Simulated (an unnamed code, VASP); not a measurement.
# InTe: VASP beside the unnamed code, part 2 of 2

Aim: how closely do two programs agree when they are given the same cell, functional and k mesh? The cell is taken from a series of runs on this material, whose earlier steps may have relaxed, scaled, displaced or heated it; both programs get it as it stands.

VASP 6.6.1 and the unnamed code.

So far: Set-up; the unnamed code: zone-centre phonons, PBE; VASP: zone-centre phonons, PBE.

## Step 3: VASP: zone-centre phonons, PBE (continued)

Level of this step: PBE; plane waves and PAW (In_d, Te) (VASP).

Numbers of over 12 decimals in the logs are rounded to 6 here.

OUTCAR, selected parts (step 3):

```text
ion  position               nearest neighbor table
   1  0.335  0.670  0.360-   2 2.83   3 2.90   3 2.90   3 2.91
   2  0.335  0.670  0.278-   1 2.83   4 2.90   4 2.90   4 2.91
   3  0.665  0.330  0.399-   1 2.90   1 2.90   1 2.91
   4  0.665  0.330  0.239-   2 2.90   2 2.90   2 2.91

  LATTYP: Found a base centered orthorhombic cell.
 ALAT       =     4.3832393420
 B/A-ratio  =     1.7840123318
 C/A-ratio  =     7.8708930332

 Subroutine GETGRP returns: Found  4 space group operations
 (whereof  2 operations were pure point group operations)

The static configuration has the point symmetry C_1h.
 The point group associated with its full space group is C_2v.

 Found     25 irreducible k-points:

   k-points           NKPTS =     25   k-points in BZ     NKDIM =     25   number of bands    NBANDS=     25

   dimension x,y,z NGX =    32 NGY =   36 NGZ =  252
   dimension x,y,z NGXF=    64 NGYF=   72 NGZF=  504

   ENCUT  =  500.0 eV  36.75 Ry    6.06 a.u.   7.99  8.17 62.90*2*pi/ulx,y,z

   NELECT =      38.0000    total number of electrons

 k-points in reciprocal lattice and weights: Automatic mesh
   0.00000000  0.00000000  0.00000000       0.012
   0.11111111  0.00000000  0.00000000       0.049
   0.22222222  0.00000000  0.00000000       0.049
   0.33333333  0.00000000  0.00000000       0.049
   0.44444444  0.00000000  0.00000000       0.049
   0.00000000  0.11111111  0.00000000       0.025
   0.11111111  0.11111111  0.00000000       0.049
   0.22222222  0.11111111  0.00000000       0.049
   0.33333333  0.11111111  0.00000000       0.049
[...]
0.00000000  0.44444444  0.00000000       0.025
   0.11111111  0.44444444  0.00000000       0.025

 average (electrostatic) potential at core
       1-103.9147       2-103.9147       3 -96.7555       4 -96.7555

  Total       -0.2840721     -1.2302381      0.0139792      0.0000000      0.0000000      0.0000000
  in kB       -0.7697715     -3.3336678      0.0378805      0.0000000      0.0000000      0.0000000
  external PRESSURE =      -1.3551862 kB  Pullay stress =       0.0000000 kB

  energy-cutoff  :      500.00
  volume of cell :      591.26
      direct lattice vectors                 reciprocal lattice vectors
     4.383239342  0.000000000  0.000000000     0.228141774  0.127881276  0.000000000
    -2.191619671  3.909876520  0.000000000     0.000000000  0.255762553  0.000000000
     0.000000000  0.000000000 34.500008000     0.000000000  0.000000000  0.028985501

 POSITION                                       TOTAL-FORCE (eV/Angst)
 -----------------------------------------------------------------------------------
     -0.00000      2.61891     12.41375        -0.000000      0.000159     -0.009734
     -0.00000      2.61891      9.58625        -0.000000      0.000159      0.009734
      2.19162      1.29097     13.76139         0.000000     -0.000159      0.011436
      2.19162      1.29097      8.23861         0.000000     -0.000159     -0.011436
 -----------------------------------------------------------------------------------
    total drift:                                0.000080      0.001789      0.000025

 Eigenvectors and eigenvalues of the dynamical matrix
 ----------------------------------------------------

   1 f  =    5.698985 THz    35.807777 2PiTHz  190.097671 cm-1    23.569097 meV
             X         Y         Z           dx          dy          dz
     -0.000000  2.618906 12.413751     0.000000    0.016070   -0.656811
     -0.000000  2.618906  9.586249     0.000000    0.016070    0.656811
      2.191620  1.290971 13.761393    -0.000000   -0.014965    0.260992
      2.191620  1.290971  8.238607    -0.000000   -0.014965   -0.260992

   2 f  =    4.428990 THz    27.828167 2PiTHz  147.735217 cm-1    18.316824 meV
             X         Y         Z           dx          dy          dz
     -0.000000  2.618906 12.413751     0.000000    0.043288   -0.512060
     -0.000000  2.618906  9.586249     0.000000   -0.043288   -0.512060
      2.191620  1.290971 13.761393    -0.000000   -0.043488    0.483766
      2.191620  1.290971  8.238607    -0.000000    0.043488    0.483766

   3 f  =    3.984860 THz    25.037613 2PiTHz  132.920619 cm-1    16.480049 meV
             X         Y         Z           dx          dy          dz
     -0.000000  2.618906 12.413751     0.513061   -0.000000    0.000000
     -0.000000  2.618906  9.586249     0.513061    0.000000    0.000000
      2.191620  1.290971 13.761393    -0.486589    0.000000   -0.000000
      2.191620  1.290971  8.238607    -0.486589    0.000000   -0.000000

   4 f  =    3.933304 THz    24.713679 2PiTHz  131.200904 cm-1    16.266832 meV
             X         Y         Z           dx          dy          dz
     -0.000000  2.618906 12.413751     0.000000    0.512704    0.024298
     -0.000000  2.618906  9.586249    -0.000000    0.512704   -0.024298
      2.191620  1.290971 13.761393    -0.000000   -0.486355    0.001693
      2.191620  1.290971  8.238607     0.000000   -0.486355   -0.001693

   5 f  =    3.857047 THz    24.234539 2PiTHz  128.657226 cm-1    15.951456 meV
             X         Y         Z           dx          dy          dz
     -0.000000  2.618906 12.413751     0.505830    0.000000   -0.000000
     -0.000000  2.618906  9.586249    -0.505830    0.000000   -0.000000
      2.191620  1.290971 13.761393    -0.494102    0.000000    0.000000
      2.191620  1.290971  8.238607     0.494102    0.000000    0.000000

   6 f  =    3.782404 THz    23.765546 2PiTHz  126.167423 cm-1    15.642760 meV
             X         Y         Z           dx          dy          dz
     -0.000000  2.618906 12.413751     0.000000   -0.501418   -0.044308
     -0.000000  2.618906  9.586249    -0.000000    0.501418   -0.044308
      2.191620  1.290971 13.761393    -0.000000    0.494788    0.042447
      2.191620  1.290971  8.238607     0.000000   -0.494788    0.042447

   7 f  =    2.335275 THz    14.672963 2PiTHz   77.896375 cm-1     9.657915 meV
             X         Y         Z           dx          dy          dz
     -0.000000  2.618906 12.413751     0.000000   -0.008287    0.260784
     -0.000000  2.618906  9.586249    -0.000000   -0.008287   -0.260784
      2.191620  1.290971 13.761393     0.000000    0.006580    0.657176
      2.191620  1.290971  8.238607    -0.000000    0.006580   -0.657176

   8 f  =    0.929499 THz     5.840212 2PiTHz   31.004734 cm-1     3.844095 meV
             X         Y         Z           dx          dy          dz
     -0.000000  2.618906 12.413751     0.000000    0.496669   -0.005119
     -0.000000  2.618906  9.586249    -0.000000   -0.496669   -0.005119
      2.191620  1.290971 13.761393     0.000000    0.503262   -0.004620
      2.191620  1.290971  8.238607    -0.000000   -0.503262   -0.004620

   9 f  =    0.921655 THz     5.790929 2PiTHz   30.743101 cm-1     3.811657 meV
             X         Y         Z           dx          dy          dz
     -0.000000  2.618906 12.413751     0.494102   -0.000000    0.000000
     -0.000000  2.618906  9.586249    -0.494102    0.000000    0.000000
      2.191620  1.290971 13.761393     0.505830   -0.000000    0.000000
      2.191620  1.290971  8.238607    -0.505830    0.000000    0.000000

  10 f/i=    0.000414 THz     0.002598 2PiTHz    0.013793 cm-1     0.001710 meV
             X         Y         Z           dx          dy          dz
     -0.000000  2.618906 12.413751     0.486589    0.000000    0.000000
     -0.000000  2.618906  9.586249     0.486589    0.000000   -0.000000
      2.191620  1.290971 13.761393     0.513061    0.000000    0.000000
      2.191620  1.290971  8.238607     0.513061    0.000000   -0.000000

  11 f/i=    0.003477 THz     0.021847 2PiTHz    0.115981 cm-1     0.014380 meV
             X         Y         Z           dx          dy          dz
     -0.000000  2.618906 12.413751    -0.000000    0.486629    0.000531
     -0.000000  2.618906  9.586249    -0.000000    0.486629   -0.000531
      2.191620  1.290971 13.761393    -0.000000    0.513022    0.000789
      2.191620  1.290971  8.238607    -0.000000    0.513022   -0.000789

  12 f/i=    0.012838 THz     0.080665 2PiTHz    0.428238 cm-1     0.053095 meV
             X         Y         Z           dx          dy          dz
     -0.000000  2.618906 12.413751     0.000000    0.005131    0.485598
     -0.000000  2.618906  9.586249     0.000000   -0.005131    0.485598
      2.191620  1.290971 13.761393     0.000000    0.004594    0.513953
      2.191620  1.290971  8.238607     0.000000   -0.004594    0.513953

 ELASTIC MODULI CONTR FROM IONIC RELAXATION (kBar)
 Direction    XX          YY          ZZ          XY          YZ          ZX
 --------------------------------------------------------------------------------
 XX         -50.8532    -25.6122    -37.5178      0.0000      0.0000      0.0000
 YY         -25.6122    -49.6511    -38.3981      0.0000      0.0000      0.0000
 ZZ         -37.5178    -38.3981   -148.0176     -0.0000      0.0000     -0.0000
 XY           0.0000      0.0000     -0.0000    -12.6042      0.0000     -0.0000
 YZ           0.0000      0.0000      0.0000      0.0000    -37.3233     -0.0000
 ZX           0.0000      0.0000     -0.0000      0.0000     -0.0000    -71.6153
 --------------------------------------------------------------------------------
```

Energies printed during the response cycles are not total energies of the cell.

## Step 4: Differences

Known differences besides the potentials themselves: fixed occupations in the unnamed code, narrow Gaussian smearing in VASP; the unnamed code cuts the interaction across the vacuum, VASP repeats the sheet without a dipole correction; the data sets hold 58 valence electrons in the unnamed code (on its PAW soft_1 files) and 38 in VASP; the cutoff is 420 eV in the unnamed code and 500 eV in VASP. Total energies have different zeros and are not compared.

Both answers:

| quantity | unnamed code | VASP | difference |
| --- | --- | --- | --- |
| optical mode 1 (cm⁻¹) | 30.8 | 30.7 | 0.0 |
| optical mode 2 (cm⁻¹) | 31.5 | 31.0 | +0.5 |
| optical mode 3 (cm⁻¹) | 77.8 | 77.9 | -0.14 % |
| optical mode 4 (cm⁻¹) | 126.1 | 126.2 | -0.06 % |
| optical mode 5 (cm⁻¹) | 128.5 | 128.7 | -0.12 % |
| optical mode 6 (cm⁻¹) | 131.1 | 131.2 | -0.06 % |
| optical mode 7 (cm⁻¹) | 132.8 | 132.9 | -0.11 % |
| optical mode 8 (cm⁻¹) | 147.6 | 147.7 | -0.11 % |
| optical mode 9 (cm⁻¹) | 189.7 | 190.1 | -0.20 % |

Modes are paired by rising frequency, not by their patterns, so a pair may set unlike modes beside each other; they are those without the splitting of longitudinal modes. Where the cell holds vacuum, a pressure given here is an average over it and none of the material.

## Step 5: Results

* r.m.s. difference of the optical zone-centre modes, each program's sorted by frequency (zone-centre phonons, PBE): 0.23 cm⁻¹

In words: The r.m.s. difference of the optical zone-centre modes, each program's sorted by frequency is 0.23 cm⁻¹ (zone-centre phonons, PBE). The data sets hold unlike numbers of valence electrons (58 in the unnamed code and 38 in VASP), so part of the differences may come from the potentials. Such differences can come from data sets, numerical settings and the points named under the comparisons, not from the functional's error against experiment.

Measured cost of the runs behind these results (DFPT phonons, PBE, InTe, 4 atoms, k-mesh 9×9×1), on shared hosts:

| program | cutoff | hardware | wall time |
| --- | --- | --- | --- |
| VASP | 500 eV | 2 MPI ranks of Intel Xeon Platinum 8375C at 2.90GHz (Ice Lake) | not given |
| unnamed code | 420 eV | 4 threads of Intel Xeon Platinum 8488C (Sapphire Rapids) | 2.1 min |

[Lines on the potential files, build, host, timing and source positions are cut from VASP's logs without a mark.]

[Logs are printed without paths, hosts, clocks, repeated set-up lines and the standing remarks that a program may print on its own settings, such as how far it seeks lower states.]

[Hosts, paths, dates, database ids (printed as entryN), source tags and the programs' standing remarks are cut or masked in the printed files.]

[VASP runs that did not converge can be left out without a line of their own.]
